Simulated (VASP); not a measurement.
# Germanene 3 layers, AB in VASP, part 3 of 3

Wanted: how germanene 3 layers, AB relaxes, and what it costs to take an electron out.

VASP 6.6.1; PBE; plane waves and PAW (Ge).

So far. Step 3 (Potential and states of the slab): The vacuum level lies 4.58 eV above the Fermi level at the upper face; the two faces differ by 0.05 eV, the step that the slab's dipole of 0.004 e·Å makes. Step 4 (The slab in a field, field -0.1): Energy at zero smearing: -24.68260 eV.

**5. The slab in a field, field 0.1**

Contents of INCAR:

```
SYSTEM = Ge
PREC = Normal
ENCUT = 300
EDIFF = 1E-06
NELM = 120
ISMEAR = -1
SIGMA = 0.05
LREAL = .FALSE.
ALGO = Fast
GGA = PE
NBANDS = 18
LORBIT = 11
LWAVE = .FALSE.
LCHARG = .FALSE.
KPAR = 2
LASPH = .TRUE.
IDIPOL = 3
LDIPOL = .TRUE.
DIPOL = 0.5 0.5 0.5
EFIELD = 0.1
LVHAR = .TRUE.
```

Contents of POSCAR:

```
Ge
1.0
    4.0562408503      0.0000000000      0.0000000000
   -2.0281204251      3.5128076202      0.0000000000
    0.0000000000      0.0000000000     26.0700000000
Ge
6
Direct
    0.6666666667      0.3333333333      0.3547709547
    0.3333333333      0.6666666667      0.3847550089
    0.0000000000      0.0000000000      0.4822735093
    0.6666666667      0.3333333333      0.5159553382
    0.6666666667      0.3333333333      0.6156915009
    0.3333333333      0.6666666667      0.6465536881
```

Contents of KPOINTS:

```
Automatic mesh
0
Gamma
12 12 1
0 0 0
```

Potentials, in the order of the species: Ge (PBE family, release 64).

The run is started by

```console
$ mpirun -np 2 vasp_std
```

Log:

```text
[... set-up lines as in an earlier step ...]
 entering main loop
       N       E                     dE             d eps       ncg     rms          rms(c)
DAV:   1     0.102051585507E+03    0.10205E+03   -0.57963E+03   684   0.617E+02
DAV:   2    -0.145183133643E+02   -0.11657E+03   -0.11477E+03  1030   0.132E+02
DAV:   3    -0.248778369948E+02   -0.10360E+02   -0.10296E+02   866   0.459E+01
DAV:   4    -0.251211182591E+02   -0.24328E+00   -0.24294E+00  1016   0.793E+00
DAV:   5    -0.251258683449E+02   -0.47501E-02   -0.47497E-02   924   0.978E-01    0.454E+00
RMM:   6    -0.257847545409E+02   -0.65889E+00   -0.10365E+00   807   0.254E+00    0.358E+00
RMM:   7    -0.249723109560E+02    0.81244E+00   -0.58208E-01   788   0.200E+00    0.259E+00
RMM:   8    -0.246986380680E+02    0.27367E+00   -0.16739E-01   740   0.182E+00    0.358E-01
RMM:   9    -0.246943526641E+02    0.42854E-02   -0.32405E-02   835   0.810E-01    0.191E-01
RMM:  10    -0.246929266873E+02    0.14260E-02   -0.68383E-03   862   0.358E-01    0.794E-02
RMM:  11    -0.246923740416E+02    0.55265E-03   -0.22549E-03   843   0.208E-01    0.379E-02
RMM:  12    -0.246923392003E+02    0.34841E-04   -0.11309E-03   848   0.120E-01    0.239E-02
RMM:  13    -0.246923516605E+02   -0.12460E-04   -0.31818E-04   832   0.685E-02    0.158E-02
RMM:  14    -0.246927806407E+02   -0.42898E-03   -0.21563E-04   821   0.524E-02    0.808E-03
RMM:  15    -0.246928766324E+02   -0.95992E-04   -0.43877E-05   842   0.247E-02    0.535E-03
RMM:  16    -0.246930238136E+02   -0.14718E-03   -0.20486E-05   769   0.164E-02    0.265E-03
RMM:  17    -0.246930571787E+02   -0.33365E-04   -0.57522E-06   686   0.838E-03    0.149E-03
RMM:  18    -0.246930850112E+02   -0.27833E-04   -0.38988E-06   666   0.537E-03    0.738E-04
RMM:  19    -0.246930903511E+02   -0.53399E-05   -0.14737E-06   595   0.336E-03    0.522E-04
RMM:  20    -0.246931000551E+02   -0.97040E-05   -0.58955E-07   496   0.235E-03    0.390E-04
RMM:  21    -0.246931068231E+02   -0.67680E-05   -0.33327E-07   386   0.170E-03    0.209E-04
RMM:  22    -0.246931117576E+02   -0.49344E-05   -0.33858E-07   393   0.168E-03    0.120E-04
RMM:  23    -0.246931128981E+02   -0.11405E-05   -0.62538E-08   256   0.133E-03    0.632E-05
RMM:  24    -0.246931133749E+02   -0.47685E-06   -0.38522E-08   231   0.128E-03
   1 F= -.24693113E+02 E0= -.24683379E+02  d E =-.194682E-01
```

Elapsed: 17 s, on 2 MPI ranks of Intel Xeon 6975P-C (Granite Rapids), shared host; peak memory 0.39 GiB.

OUTCAR, selected parts (step 5):

```text
   NELECT =      24.0000    total number of electrons

 dipolmoment           0.000000      0.000000      0.085983 electrons x Angstroem

 E-fermi :  -1.6726

 k-point     1 :       0.0000    0.0000    0.0000
  band No.  band energies     occupation
    ...
      6      -3.5859      2.00000
      7      -2.1791      1.99992
      8      -2.1791      1.99992
      9      -1.9761      1.99540
     10      -1.9761      1.99540
     11      -1.6125      0.46230
     12      -1.6125      0.46229
     13      -1.1780      0.00010
     14      -0.8838      0.00000
     15      -0.3699      0.00000
    ...

  Total        0.0207583      0.0207583     -0.1397102      0.0000000     -0.0000000     -0.0000000
  in kB        0.0895328      0.0895328     -0.6025869      0.0000000     -0.0000000     -0.0000000
  external PRESSURE =      -0.1411737 kB  Pullay stress =       0.0000000 kB

 POSITION                                       TOTAL-FORCE (eV/Angst)
 -----------------------------------------------------------------------------------
      2.02812      1.17094      9.24888        -0.000000     -0.000000     -0.001725
     -0.00000      2.34187     10.03056        -0.000000      0.000000      0.006408
      0.00000      0.00000     12.57287         0.000000     -0.000000      0.014687
      2.02812      1.17094     13.45096        -0.000000     -0.000000      0.011249
      2.02812      1.17094     16.05108        -0.000000      0.000000     -0.020929
     -0.00000      2.34187     16.85565        -0.000000      0.000000     -0.009690
 -----------------------------------------------------------------------------------
    total drift:                                0.000000     -0.000000      0.000202

  FREE ENERGIE OF THE ION-ELECTRON SYSTEM (eV)
  ---------------------------------------------------
  free  energy   TOTEN  =       -24.6931133749 eV

  energy  without entropy=      -24.6736451283  energy(sigma->0) =      -24.68337925

 vacuum level on the upper side and lower side of the slab         2.177         3.599

[... 8 parts as in an earlier step ...]

[... 9 further parts left out ...]
```

This step gave:

```
Fermi energy  : -1.673 eV
dipole moment : 0, 0, 0.08598 e·Å
```

Zero at the Fermi level. Planar average of the electrostatic potential against height:

height (Å), planar average of the electrostatic potential (eV) and a bar from the least value:
```
      0.0       4.56 #############################
      0.5       5.27 ##############################
      1.0       5.22 ##############################
      1.5       5.17 ##############################
      2.0       5.12 ##############################
      2.5       5.07 ##############################
      3.0       5.02 #############################
      3.5       4.97 #############################
      4.0       4.92 #############################
      4.5       4.87 #############################
      5.0       4.82 #############################
      5.5       4.77 #############################
      6.0       4.71 #############################
      6.5       4.65 #############################
      7.0       4.53 ############################
      7.5       4.25 ############################
      8.0       3.36 ##########################
      8.5      -0.03 ###################
      9.0      -4.39 ##########
      9.5      -8.76 #
     10.0      -6.61 #####
     10.5      -3.15 ############
     11.0       1.78 #######################
     11.5       2.26 ########################
     12.0      -2.02 ###############
     12.5      -4.78 #########
     13.0      -8.79 #
     13.5      -4.96 #########
     14.0      -2.25 ##############
     14.5       2.38 ########################
     15.0       2.40 ########################
     15.5      -2.35 ##############
     16.0      -5.60 #######
     16.5      -9.07 
     17.0      -4.76 #########
     17.5      -1.23 ################
     18.0       3.01 #########################
     18.5       4.10 ############################
     19.0       4.37 ############################
     19.5       4.42 ############################
     20.0       4.40 ############################
     20.5       4.36 ############################
     21.0       4.31 ############################
     21.5       4.26 ############################
     22.0       4.21 ############################
     22.5       4.16 ############################
     23.0       4.11 ############################
     23.5       4.06 ###########################
     24.0       4.01 ###########################
     24.5       3.96 ###########################
     25.0       3.91 ###########################
     25.5       3.86 ###########################
```

Energy at zero smearing: -24.68338 eV.

**6. Putting the energies together**

This step: slab, PBE; plane waves and PAW (VASP 6.6.1).

Derived from the runs above.

Numbers from this step:

- polarisability per area of the slab or monolayer: 0.8296 Å

VASP counts both for electrons: a positive EFIELD is a field along -c, and a positive dipole, in electrons times A, points along -c. Field, by row:

| EFIELD (eV/Å) | dipole along z (e Å) | energy change (eV) |
| --- | --- | --- |
| -0.1 | -0.07821 | -0.003716 |
| 0 | 0.003885 | 0 |
| 0.1 | 0.08598 | -0.004491 |

The polarisability is the slope of the dipole against the field, as a volume for each unit of area.

**7. Results**

```
work function of the clean slab                  : 4.58 eV
polarisability per area of the slab or monolayer : 0.830 Å
```

What this shows: The work function is 4.58 eV at the upper face and 4.53 eV at the lower. The atom that ends on top (Ge) moved inwards by 0.21 Å, counted from the mean of all atoms.

[Lines on the potential files, build, host, timing and source positions are cut from VASP's logs without a mark.]

[Logs are printed without paths, hosts, clocks, repeated set-up lines and the standing remarks that a program may print on its own settings, such as how far it seeks lower states.]

[Hosts, paths, dates, database ids (printed as entryN), source tags and the programs' standing remarks are cut or masked in the printed files.]

[Runs that stopped without an error message from VASP are left out.]

[In band tables of VASP the shares of atoms and orbitals are scaled to a sum of 1 inside the atoms' spheres.]
